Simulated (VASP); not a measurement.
A run of VASP 6.6.1 is set up as follows.

The input INCAR:

```
SYSTEM = TmI4
  ALGO = Normal
  EDIFF = 1E-7
  EDIFFG = -0.08
  ENCUT = 500
  GGA = PE
  GGA_COMPAT = .FALSE.
  IBRION = 2
  ISIF = 3
  ISMEAR = 0
  LASPH = .TRUE.
  LCHARG = .FALSE.
  LMAXMIX = 6
  LREAL = .FALSE.
  LWAVE = .FALSE.
  NELM = 200
  NELMIN = 4
  NSW = 36
  PREC = Accurate
  SIGMA = 0.2
```

The input KPOINTS:

```
k-points
0
G
  3 3 2
  0 0 0
```

Contents of POSCAR:

```
TmI4
1.0
    5.7500194400      0.0000000000      0.0000000000
   -2.8750097200      4.9796629100      0.0000000000
    0.0000000000      0.0000000000      8.5339033000
Tm I
1 4
Direct
    0.0000000000      0.0000000000      0.0000000000
    0.5000000000      0.0000000000      0.0000000000
    0.0000000000      0.5000000000      0.0000000000
    0.5000000000      0.5000000000      0.0000000000
    0.0000000000      0.0000000000      0.5000000000
```

Potentials or basis: VASP PAW PBE potentials, release 64 (Tm_3, I), 4f in core.

Run with:

```console
$ cat potpaw_PBE.64/Tm_3/POTCAR potpaw_PBE.64/I/POTCAR > POTCAR
$ mpirun -np 1 vasp_std > vasp.out
```

Predict the band gap on the k mesh.

zero (an odd number of electrons rules out a gap without spin polarisation).

What does it give for the relaxed volume?

47.14 Å³/atom.

Predict the space group after relaxing (to 0.1 Å).

P6/mmm (No. 191).

Final structure:
```yaml
crystal:
  lattice:
    - [6.78501, 0.00000, 0.00000]
    - [-3.39251, 5.87599, 0.00000]
    - [0.00000, 0.00000, 5.91130]
  atoms:
    - { symbol: Tm, position: [0.00000, 0.00000, 0.00000] }
    - { symbol: I, position: [0.50000, 0.00000, 0.00000] }
    - { symbol: I, position: [0.00000, 0.50000, 0.00000] }
    - { symbol: I, position: [0.50000, 0.50000, 0.00000] }
    - { symbol: I, position: [0.00000, 0.00000, 0.50000] }
```

Caveat: the k points lie up to 0.53 Å⁻¹ apart in the final cell, too coarse for converged energies and pressures of a metal; the highest band is partly filled, so the run has too few bands; a cell axis changed by over 15 % at a fixed basis, so the end point is rough; spin-orbit coupling is left out, which moves the levels of the heavy elements; the 4f electrons are frozen in the core, so they carry no moment and show no levels; an odd number of electrons without spin polarisation forces a metal; a magnetic or distorted state may lie lower; the run has no spin polarisation. Spin polarisation is off, so any magnetic state and its effect on volume and gap are missing.

Cost: the PBE cell relaxation behind this (5 atoms in its input) took 7.8 min of wall time on one MPI rank of Intel Xeon Platinum 8488C (Sapphire Rapids). The host was shared, so the time is rough.
